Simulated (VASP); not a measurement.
Computed with PBE GGA, VASP's PBE PAW potentials (set 64) (plane waves; VASP 6.6.1).

A VASP calculation is set up with these files.

### INCAR
```
SYSTEM  =  Cs
PREC  =  Accurate; ENCUT  =  400; LREAL  =  .FALSE.
LASPH  =  .TRUE.
EDIFF  =  1E-6; NELM  =  100; ALGO  =  Normal
LMAXMIX  =  4
ISMEAR  =  1; SIGMA  =  0.1
GGA  =  PE
ISIF  =  2
LWAVE  =  .FALSE.; LCHARG  =  .FALSE.
```

### POSCAR
```
Cs
1
   -2.9772960000     2.9891100000     3.1340530000
    2.9772960000    -2.9891100000     3.1340530000
    2.9772960000     2.9891100000    -3.1340530000
Cs
1
Direct
  0.0000000000   0.0000000000   0.0000000000
```

KPOINTS:
```
Regular mesh
0
gamma
 8 8 8
0 0 0
```

POTCAR, in this order: Cs_sv (PBE.64 set). Program: vasp_std.

Q: Predict the energy per atom (σ→0).

A: 
```yaml
energy per atom (σ→0): -0.842 eV/atom
```

### OSZICAR
```
...
DAV:   4    -0.841789593838E+00   -0.45818E-01   -0.45816E-01  2688   0.541E+00
DAV:   5    -0.841848738566E+00   -0.59145E-04   -0.59145E-04  2032   0.120E-01    0.132E-01
DAV:   6    -0.842128279375E+00   -0.27954E-03   -0.15158E-03  2592   0.224E-01    0.879E-02
DAV:   7    -0.842908901344E+00   -0.78062E-03   -0.35078E-03  1800   0.352E-01    0.378E-02
DAV:   8    -0.843019214120E+00   -0.11031E-03   -0.13965E-04  2216   0.916E-02    0.400E-03
DAV:   9    -0.843020734358E+00   -0.15202E-05   -0.28371E-06  2616   0.103E-02    0.264E-03
DAV:  10    -0.843020032864E+00    0.70149E-06   -0.78231E-07  2168   0.494E-03
   1 F= -.84302003E+00 E0= -.84210976E+00  d E =-.273083E-02
```

The crystal is bcc Cs with its cell strained to a body-centred orthorhombic one. The cell was not relaxed at this level.
